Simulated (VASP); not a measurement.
# ScBiSe3 (perovskite type (invented)) (Pm-3m) in VASP: a series of runs

Runs on ScBiSe3 (perovskite type (invented)). Level: LDA. Tasks: single point, relaxation of cell and atoms.

Program: VASP 6.6.1. These are calculated values, not measurements. Logs are shortened: lines on timing, memory, paths and dates and some standing lists are left out, and cuts for length are marked.

### 1 The cell of the first run

The structure is cubic, space group Pm-3m (No. 221). The conventional cell has a = 5.012 Å, b = 5.012 Å, c = 5.012 Å, α = 90.00°, β = 90.00°, γ = 90.00°. Bi (site symmetry m-3m) has 12 Se at 3.54 Å and 8 Sc at 4.34 Å within 4.7 Å. Sc (site symmetry m-3m) has 6 Se at 2.51 Å within 3.3 Å. Se (site symmetry 4/mmm) has 2 Sc at 2.51 Å within 3.3 Å.

### 2 Single point, LDA

Contents of INCAR:

```
ALGO = Normal
EDIFF = 1E-6
ENCUT = 520
ISIF = 2
ISMEAR = 0
LASPH = True
LCHARG = True
LELF = True
LREAL = False
LVHAR = True
LWAVE = False
NBANDS = 30
NELM = 80
PREC = Accurate
SIGMA = 0.1
```

Contents of KPOINTS:

```
k-points
0
Gamma
  8 8 8
```

Contents of POSCAR:

```
ScBiSe3
1.0
    5.0124983020      0.0000000000      0.0000000000
    0.0000000000      5.0124983020      0.0000000000
    0.0000000000      0.0000000000      5.0124983020
Bi Sc Se
1 1 3
Direct
    0.0000000000      0.0000000000      0.0000000000
    0.5000000000      0.5000000000      0.5000000000
    0.5000000000      0.5000000000      0.0000000000
    0.5000000000      0.0000000000      0.5000000000
    0.0000000000      0.5000000000      0.5000000000
```

Potentials or basis: VASP PAW LDA potentials, release 64 (Bi_d, Sc_sv, Se).

The run is started by

```sh
cat potpaw_LDA.64/Bi_d/POTCAR potpaw_LDA.64/Sc_sv/POTCAR potpaw_LDA.64/Se/POTCAR > POTCAR
mpirun -np 1 vasp_std > vasp.out
```

OUTCAR:

```text
EDIFF = 1E-6
   ENCUT = 520
   ISIF = 2
   ISMEAR = 0
   LASPH = True
   LREAL = False
   NELM = 80
   PREC = Accurate

 ion  position               nearest neighbor table
   1  0.000  0.000  0.000-
   2  0.500  0.500  0.500-   3 2.51   4 2.51   5 2.51   3 2.51   4 2.51   5 2.51
   3  0.500  0.500  0.000-   2 2.51   2 2.51
   4  0.500  0.000  0.500-   2 2.51   2 2.51
   5  0.000  0.500  0.500-   2 2.51   2 2.51

  LATTYP: Found a simple cubic cell.
 ALAT       =     5.0124983020

  Lattice vectors:

 A1 = (   5.0124983020,   0.0000000000,   0.0000000000)
 A2 = (   0.0000000000,   5.0124983020,   0.0000000000)
 A3 = (   0.0000000000,   0.0000000000,   5.0124983020)

Analysis of symmetry for initial positions (statically):
=====================================================================
 Subroutine PRICEL returns:
 Original cell was already a primitive cell.

 Routine SETGRP: Setting up the symmetry group for a
 simple cubic supercell.

 Subroutine GETGRP returns: Found 48 space group operations
 (whereof 48 operations were pure point group operations)
 out of a pool of 48 trial point group operations.

The static configuration has the point symmetry O_h .

Analysis of symmetry for dynamics (positions and initial velocities):
=====================================================================
 Subroutine PRICEL returns:
 Original cell was already a primitive cell.

 Routine SETGRP: Setting up the symmetry group for a
 simple cubic supercell.

 Subroutine GETGRP returns: Found 48 space group operations
 (whereof 48 operations were pure point group operations)
 out of a pool of 48 trial point group operations.

The dynamic configuration has the point symmetry O_h .

 Subroutine INISYM returns: Found 48 space group operations
 (whereof 48 operations are pure point group operations),
 and found     1 'primitive' translations

----------------------------------------------------------------------------------------

                                     Primitive cell

  volume of cell :     125.9397

  direct lattice vectors                    reciprocal lattice vectors
     5.012498302  0.000000000  0.000000000     0.199501314  0.000000000  0.000000000
     0.000000000  5.012498302  0.000000000     0.000000000  0.199501314  0.000000000
     0.000000000  0.000000000  5.012498302     0.000000000  0.000000000  0.199501314

  length of vectors
     5.012498302  5.012498302  5.012498302     0.199501314  0.199501314  0.199501314

  position of ions in fractional coordinates (direct lattice)
     0.000000000  0.000000000  0.000000000
     0.500000000  0.500000000  0.500000000
     0.500000000  0.500000000  0.000000000
     0.500000000  0.000000000  0.500000000
     0.000000000  0.500000000  0.500000000

  ion indices of the primitive-cell ions
   primitive index   ion index
                 1           1
                 2           2
                 3           3
                 4           4
                 5           5

----------------------------------------------------------------------------------------

 KPOINTS: k-points

Automatic generation of k-mesh.
 Grid dimensions read from file:
 generate k-points for:    8    8    8

 Generating k-lattice:

  Cartesian coordinates                     Fractional coordinates (reciprocal lattice)
     0.024937664  0.000000000  0.000000000     0.125000000  0.000000000  0.000000000
     0.000000000  0.024937664  0.000000000     0.000000000  0.125000000  0.000000000
     0.000000000  0.000000000  0.024937664     0.000000000  0.000000000  0.125000000

  Length of vectors
     0.024937664  0.024937664  0.024937664

  Shift w.r.t. Gamma in fractional coordinates (k-lattice)
     0.000000000  0.000000000  0.000000000

 Subroutine IBZKPT returns following result:
 ===========================================

 Found     35 irreducible k-points:

 Following reciprocal coordinates:
            Coordinates               Weight
  0.000000  0.000000  0.000000      1.000000
  0.125000  0.000000  0.000000      6.000000
  0.250000  0.000000  0.000000      6.000000
  0.375000  0.000000  0.000000      6.000000
  0.500000  0.000000  0.000000      3.000000
  0.125000  0.125000  0.000000     12.000000
[... 16 lines left out ...]
  0.375000  0.375000  0.125000     24.000000
  0.500000  0.375000  0.125000     24.000000
 [... further k-points ...]
   k-points           NKPTS =     35   k-points in BZ     NKDIM =     35   number of bands    NBANDS=     30
   number of dos      NEDOS =    301   number of ions     NIONS =      5
   total plane-waves  NPLWV =  64000
   dimension x,y,z NGX =    40 NGY =   40 NGZ =   40
   dimension x,y,z NGXF=    80 NGYF=   80 NGZF=   80
   ions per type =               1   1   3
   NGX,Y,Z   is equivalent  to a cutoff of  13.27, 13.27, 13.27 a.u.
   NGXF,Y,Z  is equivalent  to a cutoff of  26.53, 26.53, 26.53 a.u.
 SYSTEM =  unknown system
   PREC   = accura    normal or accurate (medium, high low for compatibility)
   ISTART =      0    job   : 0-new  1-cont  2-samecut
   ICHARG =      2    charge: 1-file 2-atom 10-const
   ISPIN  =      1    spin polarized calculation?
   LNONCOLLINEAR =      F non collinear calculations
   LSORBIT =      F    spin-orbit coupling
   LASPH  =      T    aspherical Exc in radial PAW
   ENCUT  =  520.0 eV  38.22 Ry    6.18 a.u.   9.32  9.32  9.32*2*pi/ulx,y,z
   NELM   =     80;   NELMIN=  2; NELMDL= -5     # of ELM steps
   EDIFF  = 0.1E-05   stopping-criterion for ELM
   LREAL  =      F    real-space projection
   EDIFFG = 0.1E-04   stopping-criterion for IOM
   NSW    =      0    number of steps for IOM
   IBRION =     -1    ionic relax: 0-MD 1-quasi-New 2-CG
   NFREE  =      0    steps in history (QN), initial steepest desc. (CG)
   ISIF   =      2    stress and relaxation
   ISYM   =      2    0-nonsym 1-usesym 2-fastsym
   POTIM  = 0.5000    time-step for ionic-motion
   TEBEG  =    0.0;   TEEND  =   0.0 temperature during run
   PSTRESS=    0.0 pullay stress
   NELECT =      44.0000    total number of electrons
   NUPDOWN=      -1.0000    fix difference up-down
   EMIN   =  10.00;   EMAX   =-10.00  energy-range for DOS
   EFERMI =   0.00;   METHOD = LEGACY
   ISMEAR =     0;   SIGMA  =   0.10  broadening in eV -4-tet -1-fermi 0-gaus
   EFERMI_NEDOS =   21; number of points for ismear=-14 and -15
   IALGO  =     38    algorithm
   IMIX   =      4    mixing-type and parameters
     AMIX     =   0.40;   BMIX     =  1.00
     AMIX_MAG =   1.60;   BMIX_MAG =  1.00
  volume/ion in A,a.u.               =      25.19       169.98
  Fermi-wavevector in a.u.,A,eV,Ry     =   1.153023  2.178898 18.088444  1.329463
  Thomas-Fermi vector in A             =   2.289670
   LORBIT       =      0    0 simple, 1 ext, 2 COOP (PROOUT), +10 PAW based schemes
   GGA     = CA    functional components
   LHFCALC =     F    Hartree Fock is set to
   AEXX    =    0.0000 exact exchange contribution
   IVDW    =     0    specifies the selected vdW correction
   LEPSILON=     F    determine dielectric tensor
   LRPA    =     F    only Hartree local field effects (RPA)
 non-spin polarized calculation
 Gauss-broadening in eV      SIGMA  =   0.10
  energy-cutoff  :      520.00
  volume of cell :      125.94
 maximum number of plane-waves:      3448
 NGX is ok and might be reduce to    40
   NGX = 19   NGY = 19   NGZ = 19

 number of electron      44.0000007 magnetization

 Free energy of the ion-electron system (eV)
  ---------------------------------------------------
  ext. energy  EPLUGINS =         0.00000000
  ---------------------------------------------------
  free energy    TOTEN  =       -26.27570485 eV

  energy without entropy =      -26.25175340  energy(sigma->0) =      -26.26372913

 E-fermi :   4.4119     XC(G=0): -10.0664

 val. band max:        4.4103837489   @ k =   0.3750   0.3750   0.2500
 cond. band min:       4.4277639782   @ k =   0.3750   0.2500   0.2500
 fundamental gap:      0.0173802292
 Fermi energy:         4.4118678665

 k-point     1 :       0.0000    0.0000    0.0000
  band No.  band energies     occupation
      1     -43.8633      2.00000
      2     -22.9495      2.00000
      3     -22.9495      2.00000
      4     -22.9495      2.00000
      5     -19.1477      2.00000
      6     -19.1477      2.00000
[... 22 lines left out ...]
     29       7.5087      0.00000
     30       7.5087      0.00000

 k-point     2 :       0.1250    0.0000    0.0000
  band No.  band energies     occupation
      1     -43.8633      2.00000
      2     -22.9512      2.00000
      3     -22.9494      2.00000
      4     -22.9494      2.00000
      5     -19.1476      2.00000
      6     -19.1473      2.00000
[... 22 lines left out ...]
     29       7.5265      0.00000
     30       7.8832      0.00000

 k-point     3 :       0.2500    0.0000    0.0000
  band No.  band energies     occupation
      1     -43.8633      2.00000
      2     -22.9555      2.00000
      3     -22.9492      2.00000
      4     -22.9492      2.00000
      5     -19.1475      2.00000
      6     -19.1466      2.00000
[... 22 lines left out ...]
     29       7.5539      0.00000
     30       8.3699      0.00000

 k-point     4 :       0.3750    0.0000    0.0000
  band No.  band energies     occupation
      1     -43.8634      2.00000
      2     -22.9597      2.00000
      3     -22.9490      2.00000
      4     -22.9490      2.00000
      5     -19.1474      2.00000
      6     -19.1457      2.00000
[... 22 lines left out ...]
     29       7.5702      0.00000
     30       8.6450      0.00000

 k-point     5 :       0.5000    0.0000    0.0000
  band No.  band energies     occupation
      1     -43.8634      2.00000
      2     -22.9615      2.00000
      3     -22.9489      2.00000
      4     -22.9489      2.00000
      5     -19.1474      2.00000
      6     -19.1454      2.00000
[... 22 lines left out ...]
     29       7.6930      0.00000
     30       8.7246      0.00000
[... 526 lines left out ...]
     29       8.4017      0.00000
     30       9.8119      0.00000

 k-point    22 :       0.5000    0.2500    0.1250
  band No.  band energies     occupation
      1     -43.8634      2.00000
      2     -22.9610      2.00000
      3     -22.9548      2.00000
      4     -22.9503      2.00000
      5     -19.1464      2.00000
      6     -19.1449      2.00000
[... 22 lines left out ...]
     29       8.3784      0.00000
     30       9.8947      0.00000

 k-point    23 :       0.3750    0.3750    0.1250
  band No.  band energies     occupation
      1     -43.8634      2.00000
      2     -22.9591      2.00000
      3     -22.9590      2.00000
      4     -22.9502      2.00000
      5     -19.1462      2.00000
      6     -19.1447      2.00000
[... 22 lines left out ...]
     29       8.4507      0.00000
     30      10.6301      0.00000

 k-point    24 :       0.5000    0.3750    0.1250
  band No.  band energies     occupation
      1     -43.8634      2.00000
      2     -22.9608      2.00000
      3     -22.9590      2.00000
      4     -22.9501      2.00000
      5     -19.1461      2.00000
      6     -19.1447      2.00000
[... 22 lines left out ...]
     29       8.4336      0.00000
     30      10.8493      0.00000

 [... further k-points ...]
[... 5 lines left out ...]
  --------------------------------------------------------------------------------------
  -------------------------------------------------------------------------------------
  Total        0.1946123      0.1946123      0.1946123     -0.0000000     -0.0000000     -0.0000000
  in kB        2.4758146      2.4758146      2.4758146     -0.0000000     -0.0000000     -0.0000000
  external PRESSURE =       2.4758146 kB  Pullay stress =       0.0000000 kB

 VOLUME and BASIS-vectors are now :
 -----------------------------------------------------------------------------
  energy-cutoff  :      520.00
  volume of cell :      125.94
      direct lattice vectors                 reciprocal lattice vectors
     5.012498302  0.000000000  0.000000000     0.199501314  0.000000000  0.000000000
     0.000000000  5.012498302  0.000000000     0.000000000  0.199501314  0.000000000
     0.000000000  0.000000000  5.012498302     0.000000000  0.000000000  0.199501314

 POSITION                                       TOTAL-FORCE (eV/Angst)
 -----------------------------------------------------------------------------------
      0.00000      0.00000      0.00000         0.000000      0.000000      0.000000
      2.50625      2.50625      2.50625         0.000000      0.000000      0.000000
      2.50625      2.50625      0.00000         0.000000      0.000000      0.000000
      2.50625      0.00000      2.50625         0.000000      0.000000      0.000000
      0.00000      2.50625      2.50625         0.000000      0.000000      0.000000
 -----------------------------------------------------------------------------------
    total drift:                                0.000000      0.000000     -0.000000

  FREE ENERGIE OF THE ION-ELECTRON SYSTEM (eV)
  ---------------------------------------------------
  free  energy   TOTEN  =       -26.2757048509 eV

  energy  without entropy=      -26.2517534001  energy(sigma->0) =      -26.26372913
```

Wall time 89 s (1 thread of AMD EPYC 9R45 (Zen 5), shared host); peak memory 0.25 GiB.

What came out:

- Free energy: -26.2757 eV
- Pressure: 0.2 GPa
- Band gap on the k mesh: zero (bands 22 and 23 overlap by 0.84 eV)

Levels at points of the mesh, in eV from the Fermi level:
```csv
k point,band 18,band 19,band 20,band 21,band 22,band 23,band 24,band 25,band 26,band 27
"(0.00, 0.00, 0.00)",-1.10,-1.10,-0.68,-0.68,-0.68,1.28,1.28,1.28,2.20,2.20
"(0.50, 0.00, 0.00)",-3.03,-1.70,-1.63,-0.64,-0.37,-0.37,0.89,0.89,1.37,3.16
"(0.50, 0.50, 0.00)",-2.80,-2.38,-2.38,-2.11,-0.60,0.35,1.72,1.72,3.25,3.25
"(0.50, 0.50, 0.50)",-2.77,-2.77,0.38,0.38,0.38,1.49,1.49,1.49,4.27,4.27
```

Caveat: spin-orbit coupling is left out, which moves the levels of the heavy elements.

[end of part 1 of 2]
